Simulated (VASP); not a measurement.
Something may be wrong with this VASP 6.6.1 calculation of AgF.

Contents of INCAR:

```
SYSTEM = AgF
PREC = Accurate
ENCUT = 520
EDIFF = 1E-7
ISMEAR = -1
SIGMA = 0.05
LREAL = .FALSE.
LASPH = .TRUE.
NELM = 98
ALGO = Normal
ISIF = 2
LWAVE = .FALSE.
LCHARG = .FALSE.
LDIPOL = .TRUE.
IDIPOL = 3
DIPOL = 0.5 0.5 0.294
GGA = PE
NBANDS = 16
```

File KPOINTS:

```
Automatic mesh
0
G
  1 1 1
  0 0 0
```

The input POSCAR:

```
AgF
1.0
    3.1221000000      0.0000000000      0.0000000000
    0.0000000000      4.1428800000      0.0000000000
    0.0000000000      0.0000000000     23.8000000000
Ag F
1 1
Direct
    0.0000000000      0.5000000000      0.2941200000
    0.0000000000      0.0000000000      0.2941200000
```

Potentials or basis: VASP PAW PBE potentials, release 64 (Ag, F).

Command:

```console
$ cat potpaw_PBE.64/Ag/POTCAR potpaw_PBE.64/F/POTCAR > POTCAR
$ mpirun -np 1 vasp_std > vasp.out
```

OUTCAR:

```text
SYSTEM = AgF
   PREC = Accurate
   ENCUT = 520
   EDIFF = 1E-7
   ISMEAR = -1
   LREAL = .FALSE.
   LASPH = .TRUE.
   NELM = 98
   ISIF = 2
   GGA = PE

 ion  position               nearest neighbor table
   1  0.000  0.500  0.294-   2 2.07   2 2.07
   2  0.000  0.000  0.294-   1 2.07   1 2.07

  LATTYP: Found a simple orthorhombic cell.
 ALAT       =     3.1221000000
 B/A-ratio  =     1.3269530124
 C/A-ratio  =     7.6230742129

[... 177 lines left out ...]
  Direction    XX          YY          ZZ          XY          YZ          ZX
  --------------------------------------------------------------------------------------
  -------------------------------------------------------------------------------------
  Total        1.2528381     -3.4774956     -0.0474181      0.0000000      0.0000000      0.0000000
  in kB        6.5204777    -18.0988527     -0.2467908      0.0000000      0.0000000      0.0000000
  external PRESSURE =      -3.9417219 kB  Pullay stress =       0.0000000 kB

 VOLUME and BASIS-vectors are now :
 -----------------------------------------------------------------------------
  energy-cutoff  :      520.00
  volume of cell :      307.84
      direct lattice vectors                 reciprocal lattice vectors
     3.122100000  0.000000000  0.000000000     0.320297236  0.000000000  0.000000000
     0.000000000  4.142880000  0.000000000     0.000000000  0.241377979  0.000000000
     0.000000000  0.000000000 23.800000000     0.000000000  0.000000000  0.042016807

 POSITION                                       TOTAL-FORCE (eV/Angst)
 -----------------------------------------------------------------------------------
      0.00000      2.07144      7.00006         0.000000      0.000000      0.000000
      0.00000      0.00000      7.00006         0.000000      0.000000      0.000000
 -----------------------------------------------------------------------------------
    total drift:                               -0.000000      0.000000     -0.000031

  FREE ENERGIE OF THE ION-ELECTRON SYSTEM (eV)
  ---------------------------------------------------
  free  energy   TOTEN  =        -5.9364545775 eV

  energy  without entropy=       -5.9364545775  energy(sigma->0) =       -5.93645458

 vacuum level on the upper side and lower side of the slab         0.820         0.823
```

On the terminal:

```text
POSCAR found type information on POSCAR AgF
 POSCAR found :  2 types and       2 ions
 scaLAPACK will be used
 LDA part: xc-table for (Slater+PW92), standard interpolation
 POSCAR, INCAR and KPOINTS ok, starting setup
 FFT: planning ... GRIDC
 FFT: planning ... GRID_SOFT
 FFT: planning ... GRID
 WAVECAR not read
 entering main loop
```

**Question.** How did it end, and where is the flaw?

**Answer.** The calculation finished and met its thresholds. The input holds a flaw that was put in on purpose: one k point for a small cell (k = 1 × 1 × 1). The program doesn't stop on it, so the numbers can't be trusted though the run ends normally.

Of two timed runs behind this (PBE single point; inputs of 2 atoms), the shorter needed 38 s of wall time and the longer 2.7 min, on one MPI rank of AMD EPYC 7R43 (Zen 3). The hosts were shared, so the times are rough.
